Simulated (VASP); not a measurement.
VASP runs on SiRh (space group P2_13) share one base input (PBEsol GGA, plane waves, VASP's PBE PAW potentials (set 64)) and change the settings named in each case.

File POSCAR:
```
SiRh
1
    4.6860800000     0.0000000000     0.0000000000
    0.0000000000     4.6860800000     0.0000000000
    0.0000000000     0.0000000000     4.6860800000
Si Rh
4 4
Direct
  0.1581000000   0.3419000000   0.6581000000
  0.3419000000   0.6581000000   0.1581000000
  0.6581000000   0.1581000000   0.3419000000
  0.8419000000   0.8419000000   0.8419000000
  0.8467100000   0.6532900000   0.3467100000
  0.6532900000   0.3467100000   0.8467100000
  0.3467100000   0.8467100000   0.6532900000
  0.1532900000   0.1532900000   0.1532900000
```

INCAR:
```
! general
SYSTEM  = SiRh
PREC    = Accurate
ENCUT   = 300
LREAL   = F
LASPH   = T

! electronic loop
EDIFF   = 1E-6
NELM    = 100
ALGO    = Normal
LMAXMIX = 4

! smearing
ISMEAR  = -1
SIGMA   = 0.1

! functional
GGA     = PS

! ions
ISIF    = 2

! output
LWAVE   = F
LCHARG  = F
```

File KPOINTS:
```
Automatic mesh
0
gamma
 6 6 6
```

POTCAR, in this order: Si Rh_pv (PBE.64 set). Program: vasp_std.

| change | E(σ→0) (eV/atom) | pressure (GPa) | −TS (eV) |
|---|---|---|---|
| base run | -7.8265 | -2.16 | -0.0420 |
| GGA removed, POTCAR Si Rh_pv (LDA.64 set) | [?] | [?] | [?] |
| GGA_COMPAT = .FALSE., LNONCOLLINEAR = .TRUE., LSORBIT = .TRUE., MAGMOM = 0.0 0.0 0.0 0.0 0.0 0.0 0.0 0.0 0.0 0.0 0.0 0.0 0.0 0.0 0.0 0.0 0.0 0.0 0.0 0.0 0.0 0.0 0.0 0.0, program vasp_ncl | [?] | [?] | [?] |
| KPOINTS 7×7×7 Γ-centred mesh | -7.8266 | -2.17 | -0.0409 |

### Question
Fill in the missing entries.

### Answer

- GGA removed, POTCAR Si Rh_pv (LDA.64 set), E(σ→0) (eV/atom): -8.1916
- GGA removed, POTCAR Si Rh_pv (LDA.64 set), pressure (GPa): -6.08
- GGA removed, POTCAR Si Rh_pv (LDA.64 set), −TS (eV): -0.0425
- GGA_COMPAT = .FALSE., LNONCOLLINEAR = .TRUE., LSORBIT = .TRUE., MAGMOM = 0.0 0.0 0.0 0.0 0.0 0.0 0.0 0.0 0.0 0.0 0.0 0.0 0.0 0.0 0.0 0.0 0.0 0.0 0.0 0.0 0.0 0.0 0.0 0.0, program vasp_ncl, E(σ→0) (eV/atom): -7.8995
- GGA_COMPAT = .FALSE., LNONCOLLINEAR = .TRUE., LSORBIT = .TRUE., MAGMOM = 0.0 0.0 0.0 0.0 0.0 0.0 0.0 0.0 0.0 0.0 0.0 0.0 0.0 0.0 0.0 0.0 0.0 0.0 0.0 0.0 0.0 0.0 0.0 0.0, program vasp_ncl, pressure (GPa): -2.03
- GGA_COMPAT = .FALSE., LNONCOLLINEAR = .TRUE., LSORBIT = .TRUE., MAGMOM = 0.0 0.0 0.0 0.0 0.0 0.0 0.0 0.0 0.0 0.0 0.0 0.0 0.0 0.0 0.0 0.0 0.0 0.0 0.0 0.0 0.0 0.0 0.0 0.0, program vasp_ncl, −TS (eV): -0.0421

Energies of different potentials or functionals have different zeros. At this cut-off the stress carries a Pulay error, which pulls relaxed volumes low.

The structure comes from a computed database's SiRh entry (P2_13); how it stands against other phases isn't given here. The cell was not relaxed at this level, and it may have been scaled.
